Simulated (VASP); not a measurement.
# KLi6TlO6 (P1) in VASP: single point with PBEsol

Aim: the single point of KLi6TlO6 with PBEsol.

Program: VASP 6.6.1. These are calculated values, not measurements. Logs are shortened: lines on timing, memory, paths and dates and some standing lists are left out, and cuts for length are marked.

## 1. Starting point

The typed cell holds 14 atoms: a = 5.340 Å, b = 5.320 Å, c = 5.328 Å, α = 102.00°, β = 101.62°, γ = 101.41°.

The cell was built by a generator and needn't be a form met in nature.

## 2. Single point, PBEsol

INCAR

```
PREC = Accurate
ENCUT = 520
EDIFF = 1E-6
ISMEAR = -1
SIGMA = 0.0163
LREAL = False
LASPH = True
NELM = 100
ALGO = Fast
ISIF = 2
LWAVE = False
LCHARG = False
GGA = PS
NBANDS = 51
```

KPOINTS

```
Automatic mesh
0
Gamma
  4 4 4
  0.5 0 0.5
```

POSCAR

```
KLi6TlO6
1.0
    4.1312352800      2.3927030800      2.3916277900
   -4.1186362600      2.3967359300      2.3657926200
    0.0097922000     -4.7746934300      2.3639746800
Tl K O Li
1 1 6 6
Direct
    0.9954270000      0.9998010000      0.0031450000
    0.4979440000      0.5001940000      0.4998330000
    0.2755840000      0.9146750000      0.2793170000
    0.2714800000      0.2724500000      0.9055270000
    0.9060450000      0.2764930000      0.2772770000
    0.7181900000      0.0852720000      0.7132180000
    0.0868610000      0.7167580000      0.7211350000
    0.7172490000      0.7203150000      0.0906170000
    0.6583610000      0.3413130000      0.9955630000
    0.0042040000      0.6503510000      0.3441730000
    0.3438150000      0.9993010000      0.6552160000
    0.3486190000      0.6503300000      0.0051210000
    0.9999510000      0.3464380000      0.6539580000
    0.6498990000      0.0018560000      0.3510820000
```

Potentials or basis: VASP PAW PBE potentials, release 64 (Tl_d, K_sv, O, Li_sv).

Started as:

```sh
cat potpaw_PBE.64/Tl_d/POTCAR potpaw_PBE.64/K_sv/POTCAR potpaw_PBE.64/O/POTCAR potpaw_PBE.64/Li_sv/POTCAR > POTCAR
mpirun -np 1 vasp_std > vasp.out
```

OUTCAR:

```text
PREC = Accurate
   ENCUT = 520
   EDIFF = 1E-6
   ISMEAR = -1
   LREAL = False
   LASPH = True
   NELM = 100
   ISIF = 2
   GGA = PS

 ion  position               nearest neighbor table
   1  0.995  1.000  0.003-   5 2.05   3 2.07   4 2.08   8 2.08   7 2.10   6 2.10   9 2.80  10 2.86
                            14 2.87  11 2.88  13 2.88  12 2.90   2 3.56   2 3.56
   2  0.498  0.500  0.500-  12 2.92  10 2.92  14 2.92  11 2.94  14 2.95  13 2.95   9 2.95  12 2.96
                            11 2.96  13 2.96   9 2.99  10 2.99   1 3.56   1 3.56
   3  0.276  0.915  0.279-  14 1.90  11 1.90  10 1.95  12 1.96   1 2.07
   4  0.271  0.272  0.906-  12 1.91  11 1.91  13 1.93   9 1.96   1 2.08
   5  0.906  0.276  0.277-  10 1.89  13 1.90   9 1.93  14 1.96   1 2.05
   6  0.718  0.085  0.713-  14 1.83  11 1.91   9 1.93  13 1.96   1 2.10
   7  0.087  0.717  0.721-  13 1.87  10 1.91  11 1.97  12 1.98   1 2.10
   8  0.717  0.720  0.091-  12 1.87   9 1.92  14 1.96  10 1.98   1 2.08
   9  0.658  0.341  0.996-   8 1.92   5 1.93   6 1.93   4 1.96  11 2.37  10 2.39  12 2.55   1 2.80
                             2 2.95   2 2.99
  10  0.004  0.650  0.344-   5 1.89   7 1.91   3 1.95   8 1.98  11 2.38   9 2.39  13 2.54   1 2.86
                             2 2.92   2 2.99
  11  0.344  0.999  0.655-   3 1.90   6 1.91   4 1.91   7 1.97   9 2.37  10 2.38  14 2.52   1 2.88
                             2 2.94   2 2.96
  12  0.349  0.650  0.005-   8 1.87   4 1.91   3 1.96   7 1.98  14 2.38  13 2.39   9 2.55   1 2.90
                             2 2.92   2 2.96
  13  1.000  0.346  0.654-   7 1.87   5 1.90   4 1.93   6 1.96  14 2.38  12 2.39  10 2.54   1 2.88
                             2 2.95   2 2.96
  14  0.650  0.002  0.351-   6 1.83   3 1.90   5 1.96   8 1.96  13 2.38  12 2.38  11 2.52   1 2.87
                             2 2.92   2 2.95

  LATTYP: Found a triclinic cell.
 ALAT       =     5.3201957183
 B/A-ratio  =     1.5506784740
 C/A-ratio  =     1.0014419658
 COS(alpha) =     0.0036654704
 COS(beta)  =     0.2078417469
 COS(gamma) =     0.7729750478

  Lattice vectors:

 A1 = (   4.1186362600,  -2.3967359300,  -2.3657926200)
 A2 = (   8.2498715400,  -0.0040328500,   0.0258351700)
 A3 = (   0.0097922000,  -4.7746934300,   2.3639746800)

Analysis of symmetry for initial positions (statically):
=====================================================================
 Subroutine PRICEL returns:
 Original cell was already a primitive cell.

 Routine SETGRP: Setting up the symmetry group for a
 triclinic supercell.

 Subroutine GETGRP returns: Found  1 space group operations
 (whereof  1 operations were pure point group operations)
 out of a pool of  2 trial point group operations.

The static configuration has the point symmetry C_1 .

Analysis of symmetry for dynamics (positions and initial velocities):
=====================================================================
 Subroutine PRICEL returns:
 Original cell was already a primitive cell.

 Routine SETGRP: Setting up the symmetry group for a
 triclinic supercell.

 Subroutine GETGRP returns: Found  1 space group operations
 (whereof  1 operations were pure point group operations)
 out of a pool of  2 trial point group operations.

The dynamic configuration has the point symmetry C_1 .

 Subroutine INISYM returns: Found  1 space group operations
 (whereof  1 operations are pure point group operations),
 and found     1 'primitive' translations

----------------------------------------------------------------------------------------

                                     Primitive cell

  volume of cell :     140.4004

  direct lattice vectors                    reciprocal lattice vectors
     4.131235280  2.392703080  2.391627790     0.120809886  0.069512034  0.139898140
    -4.118636260  2.396735930  2.365792620    -0.121620578  0.069392364  0.140660642
     0.009792200 -4.774693430  2.363974680    -0.000508980 -0.139770894  0.140712934

  length of vectors
     5.339664451  5.320195718  5.327867259     0.197480229  0.198474888  0.198333789

  position of ions in fractional coordinates (direct lattice)
     0.995427000  0.999801000  0.003145000
     0.497944000  0.500194000  0.499833000
     0.275584000  0.914675000  0.279317000
     0.271480000  0.272450000  0.905527000
     0.906045000  0.276493000  0.277277000
     0.718190000  0.085272000  0.713218000
     0.086861000  0.716758000  0.721135000
     0.717249000  0.720315000  0.090617000
     0.658361000  0.341313000  0.995563000
     0.004204000  0.650351000  0.344173000
     0.343815000  0.999301000  0.655216000
     0.348619000  0.650330000  0.005121000
     0.999951000  0.346438000  0.653958000
     0.649899000  0.001856000  0.351082000

  ion indices of the primitive-cell ions
   primitive index   ion index
                 1           1
                 2           2
                 3           3
                 4           4
                 5           5
                 6           6
                 7           7
                 8           8
                 9           9
                10          10
                11          11
                12          12
                13          13
                14          14

----------------------------------------------------------------------------------------

 KPOINTS: Automatic mesh

Automatic generation of k-mesh.
 Grid dimensions read from file:
 generate k-points for:    4    4    4

 Generating k-lattice:

  Cartesian coordinates                     Fractional coordinates (reciprocal lattice)
     0.030202471  0.017378009  0.034974535     0.250000000  0.000000000  0.000000000
    -0.030405144  0.017348091  0.035165160     0.000000000  0.250000000  0.000000000
    -0.000127245 -0.034942724  0.035178234     0.000000000 -0.000000000  0.250000000

  Length of vectors
     0.049370057  0.049618722  0.049583447

  Shift w.r.t. Gamma in fractional coordinates (k-lattice)
     0.500000000  0.000000000  0.500000000

 Subroutine IBZKPT returns following result:
 ===========================================

 Found     32 irreducible k-points:

 Following reciprocal coordinates:
            Coordinates               Weight
  0.125000  0.000000  0.125000      2.000000
  0.375000 -0.000000  0.125000      2.000000
 -0.375000 -0.000000  0.125000      2.000000
 -0.125000 -0.000000  0.125000      2.000000
  0.125000  0.250000  0.125000      2.000000
  0.375000  0.250000  0.125000      2.000000
[... 16 lines left out ...]
 -0.375000  0.250000  0.375000      2.000000
 -0.125000  0.250000  0.375000      2.000000
 [... further k-points ...]
   k-points           NKPTS =     32   k-points in BZ     NKDIM =     32   number of bands    NBANDS=     51
   number of dos      NEDOS =    301   number of ions     NIONS =     14
   total plane-waves  NPLWV =  64000
   dimension x,y,z NGX =    40 NGY =   40 NGZ =   40
   dimension x,y,z NGXF=    80 NGYF=   80 NGZF=   80
   ions per type =               1   1   6   6
   NGX,Y,Z   is equivalent  to a cutoff of  12.45, 12.50, 12.48 a.u.
   NGXF,Y,Z  is equivalent  to a cutoff of  24.91, 25.00, 24.96 a.u.
 SYSTEM =  unknown system
   PREC   = accura    normal or accurate (medium, high low for compatibility)
   ISTART =      0    job   : 0-new  1-cont  2-samecut
   ICHARG =      2    charge: 1-file 2-atom 10-const
   ISPIN  =      1    spin polarized calculation?
   LNONCOLLINEAR =      F non collinear calculations
   LSORBIT =      F    spin-orbit coupling
   LASPH  =      T    aspherical Exc in radial PAW
   ENCUT  =  520.0 eV  38.22 Ry    6.18 a.u.   9.93  9.89  9.91*2*pi/ulx,y,z
   NELM   =    100;   NELMIN=  2; NELMDL= -5     # of ELM steps
   EDIFF  = 0.1E-05   stopping-criterion for ELM
[... 8 lines left out ...]
   TEBEG  =    0.0;   TEEND  =   0.0 temperature during run
   PSTRESS=    0.0 pullay stress
   NELECT =      76.0000    total number of electrons
   NUPDOWN=      -1.0000    fix difference up-down
   EMIN   =  10.00;   EMAX   =-10.00  energy-range for DOS
   EFERMI =   0.00;   METHOD = LEGACY
   ISMEAR =    -1;   SIGMA  =   0.02  broadening in eV -4-tet -1-fermi 0-gaus
   EFERMI_NEDOS =   21; number of points for ismear=-14 and -15
   IALGO  =     68    algorithm
   IMIX   =      4    mixing-type and parameters
     AMIX     =   0.40;   BMIX     =  1.00
     AMIX_MAG =   1.60;   BMIX_MAG =  1.00
  volume/ion in A,a.u.               =      10.03        67.68
  Fermi-wavevector in a.u.,A,eV,Ry     =   1.334207  2.521286 24.219846  1.780108
  Thomas-Fermi vector in A             =   2.463006
   LORBIT       =      0    0 simple, 1 ext, 2 COOP (PROOUT), +10 PAW based schemes
   GGA     = PS    functional components
   LHFCALC =     F    Hartree Fock is set to
   AEXX    =    0.0000 exact exchange contribution
   IVDW    =     0    specifies the selected vdW correction
   LEPSILON=     F    determine dielectric tensor
   LRPA    =     F    only Hartree local field effects (RPA)
 non-spin polarized calculation
 RMM-DIIS sequential band-by-band and
  energy-cutoff  :      520.00
  volume of cell :      140.40
 maximum number of plane-waves:      3801
   NGX = 19   NGY = 19   NGZ = 19

 number of electron      76.0000003 magnetization

 Free energy of the ion-electron system (eV)
  ---------------------------------------------------
  ext. energy  EPLUGINS =         0.00000000
  ---------------------------------------------------
  free energy    TOTEN  =       -66.36542446 eV

  energy without entropy =      -66.36168875  energy(sigma->0) =      -66.36355661

 E-fermi :   2.3877     XC(G=0): -10.3688

 val. band max:        2.3776362263   @ k =  -0.1250  -0.0000   0.3750
 cond. band min:       2.4300021256   @ k =  -0.1250  -0.2500   0.1250
 fundamental gap:      0.0523658993
 Fermi energy:         2.3877325726

 k-point     1 :       0.1250    0.0000    0.1250
  band No.  band energies     occupation
      1     -39.8349      2.00000
      2     -39.7720      2.00000
      3     -39.7502      2.00000
      4     -39.6734      2.00000
      5     -39.6535      2.00000
      6     -39.6162      2.00000
[... 42 lines left out ...]
     49      12.1454      0.00000
     50      12.4239      0.00000

 k-point     2 :       0.3750   -0.0000    0.1250
  band No.  band energies     occupation
      1     -39.8291      2.00000
      2     -39.7801      2.00000
      3     -39.7473      2.00000
      4     -39.6771      2.00000
      5     -39.6552      2.00000
      6     -39.6114      2.00000
[... 42 lines left out ...]
     49      11.8710      0.00000
     50      12.5117      0.00000

 k-point     3 :      -0.3750   -0.0000    0.1250
  band No.  band energies     occupation
      1     -39.8329      2.00000
      2     -39.7747      2.00000
      3     -39.7495      2.00000
      4     -39.6729      2.00000
      5     -39.6554      2.00000
      6     -39.6147      2.00000
[... 1102 lines left out ...]
     49      11.7556      0.00000
     50      12.3014      0.00000

 k-point    24 :      -0.1250    0.2500    0.3750
  band No.  band energies     occupation
      1     -39.8294      2.00000
      2     -39.7756      2.00000
      3     -39.7518      2.00000
      4     -39.6787      2.00000
      5     -39.6534      2.00000
      6     -39.6114      2.00000
[... 42 lines left out ...]
     49      11.6252      0.00000
     50      12.5498      0.00000

 [... further k-points ...]

 [bands above 50 left out]

------------------------ aborting loop because EDIFF is reached ----------------------------------------

  FORCE on cell =-STRESS in cart. coord.  units (eV):
  Direction    XX          YY          ZZ          XY          YZ          ZX
  --------------------------------------------------------------------------------------
  -------------------------------------------------------------------------------------
  Total        8.8088963      8.5321236      5.9989903     -0.1407431     -0.4510583     -0.1588550
  in kB      100.5225972     97.3642104     68.4573943     -1.6060875     -5.1472455     -1.8127717
  external PRESSURE =      88.7814007 kB  Pullay stress =       0.0000000 kB

 VOLUME and BASIS-vectors are now :
 -----------------------------------------------------------------------------
  energy-cutoff  :      520.00
  volume of cell :      140.40
      direct lattice vectors                 reciprocal lattice vectors
     4.131235280  2.392703080  2.391627790     0.120809886  0.069512034  0.139898140
    -4.118636260  2.396735930  2.365792620    -0.121620578  0.069392364  0.140660642
     0.009792200 -4.774693430  2.363974680    -0.000508980 -0.139770894  0.140712934

 POSITION                                       TOTAL-FORCE (eV/Angst)
 -----------------------------------------------------------------------------------
     -0.00544      4.76300      4.75345         0.375980      0.559357     -0.657400
      0.00190      0.00372      3.55584         0.064710      0.017213      0.043456
     -2.62598      1.51797      3.48332         1.333022     -0.774855      0.885694
      0.00829     -3.02105      3.43448         0.058876      1.285341      1.114069
      2.60703      1.50666      3.47652        -1.341799     -0.712631      1.020862
      2.62279     -1.48261      3.60541        -1.020534      0.253775     -0.483956
     -2.58616     -1.51749      3.60818         0.899328      0.545519     -0.567399
     -0.00270      3.00990      3.63372         0.177177     -1.235636     -0.774760
      1.32385     -2.36021      4.73552         0.046028     -0.076043     -0.050415
     -2.65782     -0.07454      2.36227        -0.378934      0.240482     -0.022856
     -2.68896      0.08925      4.73533        -0.159862     -0.331877     -0.076384
     -1.23820      2.36836      2.38442        -0.530954      0.063213     -0.129312
      2.71058      0.10046      4.75705         0.219758     -0.354839     -0.128713
      2.68068     -0.11685      2.38866         0.257204      0.520980     -0.172886
 -----------------------------------------------------------------------------------
    total drift:                                0.000548     -0.001326     -0.002097

  FREE ENERGIE OF THE ION-ELECTRON SYSTEM (eV)
  ---------------------------------------------------
  free  energy   TOTEN  =       -66.3654244609 eV

  energy  without entropy=      -66.3616887529  energy(sigma->0) =      -66.36355661
```

Run time: 7.5 min. Hardware: 1 thread of Intel Xeon 6975P-C (Granite Rapids), shared host; peak memory 0.38 GiB.

What came out:

```
Free energy            : -66.3654 eV
Largest force          : 1.830 eV/Å
Band gap on the k mesh : none (metal or under the smearing width)
```

Forces in eV/Å, atoms in the order of the input:
```
Tl   0.376  0.559 -0.657
K    0.065  0.017  0.043
O    1.333 -0.775  0.886
O    0.059  1.285  1.114
O   -1.342 -0.713  1.021
O   -1.021  0.254 -0.484
O    0.899  0.546 -0.567
O    0.177 -1.236 -0.775
Li   0.046 -0.076 -0.050
Li  -0.379  0.240 -0.023
Li  -0.160 -0.332 -0.076
Li  -0.531  0.063 -0.129
Li   0.220 -0.355 -0.129
Li   0.257  0.521 -0.173
```

Caveat: the cutoff is under 1.25 times the usual one of these potentials, so pressure, stress and relaxed cells hold a basis-set (Pulay) error; the PAW data sets were made with another functional, which shifts forces and pressure a little.
